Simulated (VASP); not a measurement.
## A VASP study of RuPtN2 (PBE + TS): structure first, properties next

Wanted: the relaxed cell of RuPtN2 and its properties. The steps: rough relaxation of the start cell, full relaxation (PBE + TS), density, ELF and potential (PBE + TS), band structure (PBE + TS), total and projected DOS (PBE + TS), band structure (PBE + TS + SOC), core levels (PBE + TS) and electric field gradients (PBE + TS). The cell is invented: it takes the structure of a Materials Project entry for RuN (space group 216 there), with some of its atoms replaced by other elements, volume scaled by an estimate. It may not be a known or stable phase.

Method: PBE with TS, no spin polarisation; plane waves and PAW (Pt, Ru_pv, N), in the first sound run; inputs show where later runs differ, in VASP 6.6.1.

Report form: the programs' logs are mostly left out.

## 1. The starting structure

Before any relaxation, the start is as follows. It takes space group P-4m2 (No. 115, tetragonal). Conventional cell: a = 3.293 Å, b = 3.293 Å, c = 4.657 Å, α = 90.00°, β = 90.00°, γ = 90.00°. Pt has 4 N at 2.02 Å nearest. Nearest to Ru lie 4 N at 2.02 Å. N has 2 Pt at 2.02 Å and 2 Ru at 2.02 Å nearest. It derives from RuN. It takes the structure of a Materials Project entry for RuN (space group 216 there), with some of its atoms replaced by other elements, volume scaled by an estimate. Farther neighbours and most contacts between anions are not listed.

Coordinates:

```xyz
4
Lattice="3.2932 0.0000 0.0000 0.0000 3.2932 0.0000 0.0000 0.0000 4.6573" Properties=species:S:1:pos:R:3 pbc="T T T"
Pt    0.0000    0.0000    0.0000
Ru    1.6466    1.6466    2.3286
N     0.0000    1.6466    3.4930
N     1.6466    0.0000    1.1643
```

## 2. Rough relaxation of the start cell

The start is only an estimate, so a cheap relaxation brings it near a minimum before any careful run. PBE, the usual starting point, adds the gradient of the density. A dispersion term adds the long-range attraction that semilocal functionals lack. The Tkatchenko-Scheffler scheme scales free-atom polarisabilities by Hirshfeld volumes.

INCAR reads:

```
SYSTEM = RuPtN2
PREC = Normal
ENCUT = 520
EDIFF = 1E-05
NELM = 60
ISMEAR = -1
SIGMA = 0.05
LREAL = .FALSE.
ALGO = Fast
GGA = PE
IVDW = 20
NBANDS = 23
LORBIT = 11
LWAVE = .FALSE.
LCHARG = .FALSE.
KPAR = 2
IBRION = 2
NSW = 40
ISIF = 3
EDIFFG = -0.04
```

POSCAR reads:

```
RuPtN2
1.0
    3.2932010000      0.0000000000      0.0000000000
    0.0000000000      3.2932010000      0.0000000000
    0.0000000000      0.0000000000      4.6572900000
Pt Ru N
1 1 2
Direct
    0.0000000000      0.0000000000      0.0000000000
    0.5000000000      0.5000000000      0.5000000000
    0.0000000000      0.5000000000      0.7500000000
    0.5000000000      0.0000000000      0.2500000000
```

KPOINTS reads:

```
Automatic mesh
0
Gamma
5 5 4
0 0 0
```

Potentials, in the order of the species: Pt, Ru_pv and N (PBE family, release 64).

Started as:

```
$ mpirun -np 2 vasp_std
```

Wall time 33 s (2 MPI ranks of AMD EPYC 9R14 (Zen 4), shared host); peak memory 0.26 GiB.

This run has no spin polarisation, although Ru can carry a moment. The k-mesh is coarse for a metal. LASPH is off, so gradient terms of the non-spherical density inside the spheres are left out; for open d or f shells this can shift gaps and moments. This relaxation is a rough one on cheap settings, only to bring the start near its minimum. The run keeps the 8 symmetry operations of its start, so it cannot find a distortion of lower symmetry.

The steps of the relaxation:

| step | energy less that of the first step (eV) | largest force (eV/Å) | pressure (GPa) | volume (Å³) |
| --- | --- | --- | --- | --- |
| 1 | 0.0000 | 2.0060 | -4.21 | 50.51 |
| 2 | -0.1883 | 0.1194 | 7.94 | 48.12 |
| 3 | -0.1958 | 0.4367 | 5.56 | 48.49 |
| 4 | -0.2051 | 0.2442 | -4.66 | 50.80 |
| 5 | -0.2267 | 0.0423 | -0.25 | 49.72 |
| 6 | -0.2267 | 0.0362 | -0.33 | 49.74 |
| 7 | -0.2275 | 0.0264 | -0.03 | 49.68 |
| 8 | -0.2276 | 0.0801 | 0.33 | 49.62 |
| 9 | -0.2282 | 0.0736 | 0.07 | 49.68 |
| 10 | -0.2289 | 0.0559 | -0.57 | 49.83 |
| 11 | -0.2293 | 0.0318 | -0.09 | 49.71 |

| conventional cell, symmetrised | before | after | change |
| --- | --- | --- | --- |
| a (Å) | 3.293 | 3.250 | -1.3 % |
| b (Å) | 3.293 | 3.250 | -1.3 % |
| c (Å) | 4.657 | 4.705 | +1.0 % |
| volume (Å³/atom) | 12.63 | 12.43 | -1.6 % |

The atoms that moved most (Å, as changes of fractional coordinates times the final cell):

| atom | dx | dy | dz | length |
| --- | --- | --- | --- | --- |
| N3 | 0.000 | 0.000 | -0.113 | 0.113 |
| N4 | 0.000 | 0.000 | 0.113 | 0.113 |

Final coordinates:

```cif
data_structure
_symmetry_space_group_name_H-M 'P 1'
_symmetry_Int_Tables_number 1
_cell_length_a 3.2504
_cell_length_b 3.2504
_cell_length_c 4.7051
_cell_angle_alpha 90.000
_cell_angle_beta 90.000
_cell_angle_gamma 90.000
_cell_volume 49.71
loop_
_atom_site_label
_atom_site_type_symbol
_atom_site_fract_x
_atom_site_fract_y
_atom_site_fract_z
_atom_site_occupancy
Pt1 Pt 0.00000 0.00000 0.00000 1
Ru2 Ru 0.50000 0.50000 0.50000 1
N3 N 0.00000 0.50000 0.72601 1
N4 N 0.50000 0.00000 0.27399 1
```

This step gave:

```yaml
electrons: 34
bands: 23
irreducible_k_points: 18
symmetry_operations: 8
free_energy_toten: -30.80 eV
energy_at_zero_smearing: -30.79 eV
fermi_energy: 9.062 eV
pressure: -0.08621 GPa
metallic_judged_on_the_points_sampled: yes
scf_cycles_over_all_ionic_steps: 85
```

It ends with a largest force of 0.032 eV/Å and a pressure of -0.09 GPa.

## 3. Full relaxation (PBE + TS)

Properties are meant for the cell that this level of theory prefers, so cell and atoms are relaxed first (ISIF = 3) until forces and stress are small; EDIFFG sets the threshold.

INCAR reads:

```
SYSTEM = RuPtN2
PREC = Accurate
ENCUT = 520
EDIFF = 1E-06
NELM = 100
ISMEAR = -1
SIGMA = 0.05
LREAL = .FALSE.
ALGO = Normal
GGA = PE
IVDW = 20
NBANDS = 23
LORBIT = 11
LWAVE = .FALSE.
LCHARG = .FALSE.
KPAR = 2
IBRION = 2
NSW = 60
ISIF = 3
EDIFFG = -0.01
```

POSCAR reads:

```
RuPtN2
1.0
    3.2503548469      0.0000000000      0.0000000000
    0.0000000000      3.2503548469      0.0000000000
    0.0000000000      0.0000000000      4.7050880246
Pt Ru N
1 1 2
Direct
    0.0000000000      0.0000000000      0.0000000000
    0.5000000000      0.5000000000      0.5000000000
    0.0000000000      0.5000000000      0.7260144936
    0.5000000000      0.0000000000      0.2739855064
```

KPOINTS reads:

```
Automatic mesh
0
Gamma
6 6 4
0 0 0
```

Started as:

```
$ mpirun -np 2 vasp_std
```

Elapsed: 59 s, on 2 MPI ranks; peak memory 0.33 GiB.

The steps of the relaxation:

| step | energy less that of the first step (eV) | largest force (eV/Å) | pressure (GPa) | volume (Å³) |
| --- | --- | --- | --- | --- |
| 1 | 0.0000 | 0.0634 | -0.58 | 49.71 |
| 2 | -0.0005 | 0.0136 | 0.94 | 49.38 |
| 3 | -0.0007 | 0.0319 | 0.38 | 49.50 |
| 4 | -0.0014 | 0.0324 | 0.03 | 49.57 |
| 5 | -0.0014 | 0.0448 | -0.08 | 49.58 |
| 6 | -0.0016 | 0.0252 | 0.05 | 49.56 |
| 7 | -0.0016 | 0.0054 | 0.18 | 49.54 |
| 8 | -0.0016 | 0.0041 | -0.27 | 49.64 |
| 9 | -0.0016 | 0.0021 | 0.02 | 49.57 |

| conventional cell, symmetrised | before | after | change |
| --- | --- | --- | --- |
| a (Å) | 3.250 | 3.233 | -0.5 % |
| b (Å) | 3.250 | 3.233 | -0.5 % |
| c (Å) | 4.705 | 4.743 | +0.8 % |
| volume (Å³/atom) | 12.43 | 12.39 | -0.3 % |

The relaxed structure:

```cif
data_structure
_symmetry_space_group_name_H-M 'P 1'
_symmetry_Int_Tables_number 1
_cell_length_a 3.2330
_cell_length_b 3.2330
_cell_length_c 4.7428
_cell_angle_alpha 90.000
_cell_angle_beta 90.000
_cell_angle_gamma 90.000
_cell_volume 49.57
loop_
_atom_site_label
_atom_site_type_symbol
_atom_site_fract_x
_atom_site_fract_y
_atom_site_fract_z
_atom_site_occupancy
Pt1 Pt 0.00000 0.00000 0.00000 1
Ru2 Ru 0.50000 0.50000 0.50000 1
N3 N 0.00000 0.50000 0.72650 1
N4 N 0.50000 0.00000 0.27350 1
```

Numbers from this step:

| Quantity | Value |
| --- | --- |
| irreducible k-points | 30 |
| Fermi energy | 9.009 eV |
| pressure | 0.01938 GPa |
| SCF cycles over all ionic steps | 67 |

It ends with a largest force of 0.002 eV/Å and a pressure of 0.02 GPa.

## 4. Density, ELF and potential (PBE + TS)

A single point on the relaxed cell gives a clean self-consistent state, with density, ELF and potential written out.

INCAR, as its differences from that of step 3:

```diff
@@ -14,7 +14,5 @@
 LWAVE = .FALSE.
-LCHARG = .FALSE.
-KPAR = 2
-IBRION = 2
-NSW = 60
-ISIF = 3
-EDIFFG = -0.01
+LCHARG = .TRUE.
+ISIF = 2
+LELF = .TRUE.
+LVHAR = .TRUE.
```

POSCAR reads:

```
RuPtN2
1.0
    3.2329769831      0.0000000000      0.0000000000
    0.0000000000      3.2329769831      0.0000000000
    0.0000000000      0.0000000000      4.7428489493
Pt Ru N
1 1 2
Direct
    0.0000000000      0.0000000000      0.0000000000
    0.5000000000      0.5000000000      0.5000000000
    0.0000000000      0.5000000000      0.7265014171
    0.5000000000      0.0000000000      0.2734985829
```

KPOINTS is that of step 3.

Started as:

```
$ mpirun -np 2 vasp_std
```

The job ended after 19 s (2 MPI ranks; peak memory 0.25 GiB; 37 s of CPU time).

Numbers from this step:

```yaml
scf_cycles: 14
bands: 24
pressure: 0.03242 GPa
```

Valence electrons inside each PAW sphere by angular momentum. Sphere charges, by row:

| atom | s (e) | p (e) | d (e) | tot (e) |
| --- | --- | --- | --- | --- |
| Pt1 | 0.612 | 0.648 | 8.089 | 9.349 |
| Ru2 | 0.379 | 6.306 | 6.073 | 12.76 |
| N3 | 1.263 | 2.379 | 0 | 3.642 |
| N4 | 1.263 | 2.379 | 0 | 3.642 |

ELF in the ac plane at fractional y = 0.000, with atoms of Pt and N within 0.2 Å of it. It is the smooth field of the valence electrons, not physical close to the nuclei.

Ten even steps from '_' (0.00) to '@' (0.82):
```
______..--==--::....::--==--..____
______..--==--::....::--==--..____
....::::------::::::::------::::..
==------------::::::::------------
======------::::::::::::------====
------::::::::::::::::::::::::----
::::..........::::::::..........::
..................................
__________................________
__________................________
__________....::::::::....________
________..::--========--::..______
______..::==++**####**++==::..____
______..==**%%@@@@@@@@%%**==..____
____..--++%%@@@@@@@@@@@@%%++--..__
......--**%%@@##****##@@%%**--....
::::::==##@@%%++::::++%%@@##==::::
------==##@@@@**::::**@@@@##==----
====----**@@@@%%****%%@@@@**----==
====--====##@@@@@@@@@@@@##====--==
....::--==++##%%@@@@%%##++==--::..
______..----==++****++==----..____
______..::----------------::..____
..______::----::::::::----::______
```
Columns run along a (3.2 Å), rows up along c (4.7 Å). Atoms in or near the plane, at fractional coordinates: Pt at (0.00, 0.00), N at (0.50, 0.27).

Valence density in the ac plane at fractional y = 0.000, with atoms of Pt and N within 0.2 Å of it. It is the smooth field of the valence electrons, not physical close to the nuclei.

Ten even steps from '_' (0.0 e/Å³) to '@' (3.8 e/Å³):
```
@@%%**++--..____________..--++**%%
##**++--::..____________..::--++**
++++--::..________________..::--++
----::....________________....::--
......________________________....
__________________________________
__________________________________
__________________________________
__________________________________
__________________________________
__________________________________
__________________________________
______________........____________
____________..::----::..__________
__________..::==++++==::..________
________..::==##%%%%##==::..______
________..::++%%@@@@%%++::..______
______....--++%%@@@@%%++--....____
..........::==##%%%%##==::........
----::::..::--==++++==--::..::::--
++++==--::..::::::::::::..::--==++
##**++==::................::==++**
@@%%**++--....________....--++**%%
@@@@##++--::..________..::--++##@@
```
Columns run along a (3.2 Å), rows up along c (4.7 Å). Atoms in or near the plane, at fractional coordinates: Pt at (0.00, 0.00), N at (0.50, 0.27).

Electrostatic potential energy in the ac plane at fractional y = 0.000, with atoms of Pt and N within 0.2 Å of it. With pseudopotentials it is smooth inside the atoms' cores, unlike the true potential.

Values in eV, 20 rows by 14 columns, each cell a mean:
```
-65 -64 -57 -40 -18  -3   0   1   0  -5 -22 -43 -59 -65
-61 -57 -47 -30 -11  -1   1   1   1  -2 -14 -33 -49 -58
-44 -40 -30 -16  -4   0   1   2   1  -1  -6 -18 -32 -41
-22 -19 -12  -5  -1   1   2   2   2   1  -1  -6 -13 -20
 -5  -4  -2   0   1   2   2   2   2   2   1  -1  -2  -4
  0   0   1   1   2   2   2   2   2   2   2   1   1   0
  2   2   2   2   2   2   2   1   2   2   2   2   2   2
  3   3   3   2   2   1   1   1   1   1   2   2   3   3
  3   3   3   2   2   1   1   1   1   1   2   2   3   3
  3   3   3   2   1   1   0   0   0   1   2   2   3   3
  3   3   3   2   1  -1  -3  -4  -3  -1   1   2   3   3
  3   3   2   1  -1  -8 -17 -21 -16  -6  -1   1   2   3
  2   2   2   0  -5 -26 -44 -48 -43 -21  -4   0   2   2
  1   1   0  -2 -11 -43 -49 -42 -51 -37  -8  -1   0   1
 -2  -2  -1  -3 -13 -46 -48 -39 -51 -40 -10  -3  -1  -2
-19 -15 -10  -6  -8 -31 -50 -52 -49 -25  -7  -6 -11 -16
-41 -37 -27 -15  -7 -11 -23 -28 -22  -9  -8 -17 -29 -38
-59 -55 -44 -28 -11  -4  -5  -5  -4  -5 -14 -31 -47 -56
-65 -64 -56 -38 -17  -3  -1  -1  -1  -5 -21 -41 -58 -64
-65 -65 -60 -43 -20  -3   0   0   0  -6 -24 -46 -62 -65
```
Columns run along a (3.2 Å; values clipped at the 3rd and 97th percentile), rows up along c (4.7 Å). Atoms in or near the plane, at fractional coordinates: Pt at (0.00, 0.00), N at (0.50, 0.27).

In this run the pressure is 0.03 GPa, small enough to go on; single stress components reach 0.05 GPa.

## 5. Band structure (PBE + TS)

Levels along the symmetry lines show where the bands peak and cross; KPOINTS_OPT computes them in the converged potential.

INCAR reads:

```
SYSTEM = RuPtN2
PREC = Accurate
ENCUT = 520
EDIFF = 1E-06
NELM = 100
ISMEAR = -1
SIGMA = 0.05
LREAL = .FALSE.
ALGO = Normal
GGA = PE
IVDW = 20
NBANDS = 31
LORBIT = 11
LWAVE = .FALSE.
LCHARG = .FALSE.
KPAR = 2
```

POSCAR is that of step 4.

KPOINTS is that of step 4.

KPOINTS_OPT reads:

```
Line mode
16
Line-mode
Reciprocal
  0.00000000   0.00000000   0.00000000 GAMMA
  0.00000000   0.50000000   0.00000000 X

  0.00000000   0.50000000   0.00000000 X
  0.50000000   0.50000000   0.00000000 M

  0.50000000   0.50000000   0.00000000 M
  0.00000000   0.00000000   0.00000000 GAMMA

  0.00000000   0.00000000   0.00000000 GAMMA
  0.00000000   0.00000000   0.50000000 Z

  0.00000000   0.00000000   0.50000000 Z
  0.00000000   0.50000000   0.50000000 R

  0.00000000   0.50000000   0.50000000 R
  0.50000000   0.50000000   0.50000000 A

  0.50000000   0.50000000   0.50000000 A
  0.00000000   0.00000000   0.50000000 Z

  0.00000000   0.50000000   0.00000000 X
  0.00000000   0.50000000   0.50000000 R

  0.50000000   0.50000000   0.00000000 M
  0.50000000   0.50000000   0.50000000 A
```

Started as:

```
$ mpirun -np 2 vasp_std
```

The job ended after 49 s (2 MPI ranks; peak memory 0.38 GiB).

Spin-orbit coupling is off here; it can split and shift levels that hold much weight on Pt and Ru by tenths of an eV or more.

This step gave:

| Quantity | Value |
| --- | --- |
| SCF cycles | 15 |
| bands | 31 |
| pressure | 0.02727 GPa |

The electronic bands at the labelled points (eV, zero at the Fermi level; # counts the bands kept in this run):

| point | #9 | #10 | #11 | #12 | #13 | #14 | #15 | #16 |
| --- | --- | --- | --- | --- | --- | --- | --- | --- |
| Γ | -2.84 | -1.62 | -0.87 | -0.63 | -0.63 | 0.33 | 3.44 | 3.68 |
| 0.47 of the way | -3.04 | -2.33 | -1.48 | 0.21 | 0.53 | 1.39 | 2.59 | 3.16 |
| X | -2.53 | -2.17 | -1.42 | -0.31 | 0.50 | 0.99 | 1.98 | 2.87 |
| 0.53 of the way | -2.45 | -1.85 | -1.13 | -1.13 | -0.12 | 0.59 | 1.17 | 1.76 |
| M | -2.25 | -1.96 | -1.23 | -1.03 | -0.47 | -0.34 | -0.34 | 0.40 |
| 0.53 of the way | -3.12 | -2.35 | -1.48 | -0.53 | 1.29 | 2.07 | 2.40 | 2.49 |
| Γ | -2.84 | -1.62 | -0.87 | -0.63 | -0.63 | 0.33 | 3.44 | 3.68 |
| 0.53 of the way | -2.78 | -1.70 | 0.16 | 0.16 | 0.28 | 1.17 | 3.15 | 3.33 |
| Z | -2.72 | -1.78 | 0.94 | 0.94 | 1.64 | 2.31 | 2.67 | 2.85 |
| 0.47 of the way | -2.77 | -1.94 | -0.78 | 0.08 | 1.08 | 2.26 | 2.62 | 2.67 |
| R | -2.21 | -2.06 | -1.74 | -1.67 | 0.95 | 1.16 | 2.36 | 2.53 |
| 0.53 of the way | -2.61 | -2.28 | -1.40 | -1.27 | 0.21 | 1.08 | 1.26 | 2.00 |
| A | -3.14 | -2.64 | -1.73 | -1.05 | -0.31 | -0.31 | 1.23 | 1.52 |
| 0.53 of the way | -2.77 | -2.16 | -0.69 | -0.63 | 0.69 | 1.05 | 2.62 | 2.63 |
| Z | -2.72 | -1.78 | 0.94 | 0.94 | 1.64 | 2.31 | 2.67 | 2.85 |
| jump to X | -2.53 | -2.17 | -1.42 | -0.31 | 0.50 | 0.99 | 1.98 | 2.87 |
| 0.47 of the way | -2.57 | -2.15 | -1.58 | -1.17 | 0.72 | 1.65 | 1.85 | 2.65 |
| R | -2.21 | -2.06 | -1.74 | -1.67 | 0.95 | 1.16 | 2.36 | 2.53 |
| jump to M | -2.25 | -1.96 | -1.23 | -1.03 | -0.47 | -0.34 | -0.34 | 0.40 |
| 0.47 of the way | -2.58 | -2.46 | -1.64 | -1.06 | -0.32 | -0.32 | 0.51 | 1.00 |
| A | -3.14 | -2.64 | -1.73 | -1.05 | -0.31 | -0.31 | 1.23 | 1.52 |

Of the projections kept (Pt, Ru, N), the largest for each band there, as a share of the weight inside these atoms' spheres; weight between the spheres isn't counted:

| point | #9 | #10 | #11 | #12 | #13 | #14 | #15 | #16 |
| --- | --- | --- | --- | --- | --- | --- | --- | --- |
| Γ | Pt 0.89 | Ru 0.88 | Ru 0.61 | Pt 0.53 | Pt 0.53 | N 0.53 | N 0.47 | N 0.44 |
| X | Pt 0.94 | Ru 0.73 | Pt 0.53 | Pt 0.43 | Ru 0.64 | Ru 0.57 | Pt 0.36 | Ru 0.55 |
| M | Pt 0.79 | Pt 0.63 | Pt 0.87 | Ru 0.84 | Ru 0.50 | Ru 0.46 | Ru 0.46 | Ru 0.84 |
| Γ | Pt 0.89 | Ru 0.88 | Ru 0.61 | Pt 0.53 | Pt 0.53 | N 0.53 | N 0.47 | N 0.44 |
| Z | Pt 1.00 | Ru 1.00 | Pt 0.59 | Pt 0.59 | Ru 0.38 | Ru 0.51 | N 0.75 | Ru 0.64 |
| R | Pt 0.63 | Ru 0.69 | Ru 0.96 | Pt 0.54 | Ru 0.38 | Pt 0.42 | Ru 0.63 | Ru 0.49 |

There is no gap at this level.

## 6. Total and projected DOS (PBE + TS)

Here the states are counted by energy and projected on the atoms. The mesh is finer than in the run before.

INCAR, as its differences from that of step 5:

```diff
@@ -5,3 +5,3 @@
 NELM = 100
-ISMEAR = -1
+ISMEAR = -5
 SIGMA = 0.05
@@ -16 +16,2 @@
 KPAR = 2
+NEDOS = 2001
```

POSCAR is that of step 5.

KPOINTS reads:

```
Automatic mesh
0
Gamma
9 9 6
0 0 0
```

Started as:

```
$ mpirun -np 2 vasp_std
```

The job ended after 35 s (2 MPI ranks; peak memory 0.39 GiB).

With tetrahedra the forces and stress of a metal are not exact derivatives of the energy.

This step gave:

```yaml
scf_cycles: 16
irreducible_k_points: 60
fermi_energy: 9.069 eV
pressure: 0.08277 GPa
dos_at_the_fermi_level_one_point_of_the_energy_grid: 1.893 states/eV/cell
```

The density of states has structure finer than the step of the table below, so its rows give means over 0.5 eV, whole bins alone (the curve runs from -12.0 to 7.97 eV). Peaks (eV: height): total -7.25: 5.84, -6.80: 7.82, -6.67: 6.18, -2.83: 6.78; Pt d -6.87: 2.00, -3.69: 2.89, -3.35: 3.02, -2.83: 4.55; Ru d -7.25: 1.34, -6.80: 1.59, -2.24: 2.89, -1.48: 2.19; N p -7.74: 1.61, -7.25: 1.80, -6.80: 2.49, -6.67: 2.01.

States under -12.0 eV and over 8.0 eV are left out. Density of states against energy, zero at the Fermi level; means over each step; values in states/eV/cell:

| energy (eV) | total | Pt d | Ru d | N p |
| --- | --- | --- | --- | --- |
| -9.0 | 0 | 0 | 0 | 0 |
| -8.5 | 0.594 | 0.0808 | 0.105 | 0.162 |
| -8.0 | 2.45 | 0.425 | 0.395 | 0.686 |
| -7.5 | 4.51 | 0.863 | 0.776 | 1.34 |
| -7.0 | 5.78 | 1.50 | 1.17 | 1.82 |
| -6.5 | 5.10 | 1.17 | 0.832 | 1.71 |
| -6.0 | 3.34 | 0.680 | 0.502 | 1.23 |
| -5.5 | 2.01 | 0.393 | 0.272 | 0.796 |
| -5.0 | 0.0212 | 0.00529 | 0.00138 | 0.00882 |
| -4.5 | 0.00346 | 0.00244 | 4.2e-4 | 5.5e-5 |
| -4.0 | 1.79 | 1.00 | 0.289 | 0.0755 |
| -3.5 | 4.37 | 2.39 | 0.888 | 0.225 |
| -3.0 | 4.53 | 2.83 | 0.993 | 0.219 |
| -2.5 | 3.09 | 1.41 | 1.20 | 0.136 |
| -2.0 | 2.48 | 0.699 | 1.43 | 0.0826 |
| -1.5 | 3.09 | 0.881 | 1.31 | 0.304 |
| -1.0 | 2.05 | 0.575 | 0.751 | 0.269 |
| -0.5 | 1.60 | 0.563 | 0.445 | 0.234 |
| 0.0 | 2.02 | 0.656 | 0.590 | 0.330 |
| 0.5 | 2.38 | 0.566 | 0.795 | 0.449 |
| 1.0 | 3.72 | 0.763 | 1.23 | 0.786 |
| 1.5 | 2.89 | 0.441 | 0.988 | 0.612 |
| 2.0 | 1.94 | 0.236 | 0.749 | 0.463 |
| 2.5 | 2.50 | 0.248 | 0.965 | 0.648 |
| 3.0 | 1.56 | 0.159 | 0.569 | 0.490 |
| 3.5 | 1.31 | 0.106 | 0.336 | 0.421 |
| 4.0 | 0.672 | 0.0253 | 0.0442 | 0.143 |
| 4.5 | 0.683 | 0.0241 | 0.0278 | 0.128 |
| 5.0 | 0.574 | 0.0249 | 0.0235 | 0.108 |
| 5.5 | 0.466 | 0.0259 | 0.0212 | 0.0822 |
| 6.0 | 0.653 | 0.0334 | 0.0260 | 0.0887 |
| 6.5 | 0.864 | 0.0471 | 0.0391 | 0.124 |
| 7.0 | 0.926 | 0.0626 | 0.0523 | 0.137 |
| 7.5 | 1.00 | 0.0910 | 0.0768 | 0.145 |

The finer mesh and the other smearing move the Fermi level by +0.06 eV from the 6×6×4 run, one measure of the sampling error in the zero of the bands above. Of the states within 0.3 eV of the Fermi level, the largest shares in the PAW spheres are Pt d 32 %, Ru d 29 % and N p 16 %. The rest lies in smaller channels or between the spheres.

(Continued in part 2 of 2.)

[Lines on the potential files, build, host, timing and source positions are cut from VASP's logs without a mark.]

[Logs are printed without paths, hosts, clocks, repeated set-up lines and the standing remarks that a program may print on its own settings, such as how far it seeks lower states.]

[Hosts, paths, dates, database ids (printed as entryN), source tags and the programs' standing remarks are cut or masked in the printed files.]

[A measured line is paired with the nearest computed mode of its activity, which favours agreement.]

[In band tables of VASP the shares of atoms and orbitals are scaled to a sum of 1 inside the atoms' spheres.]
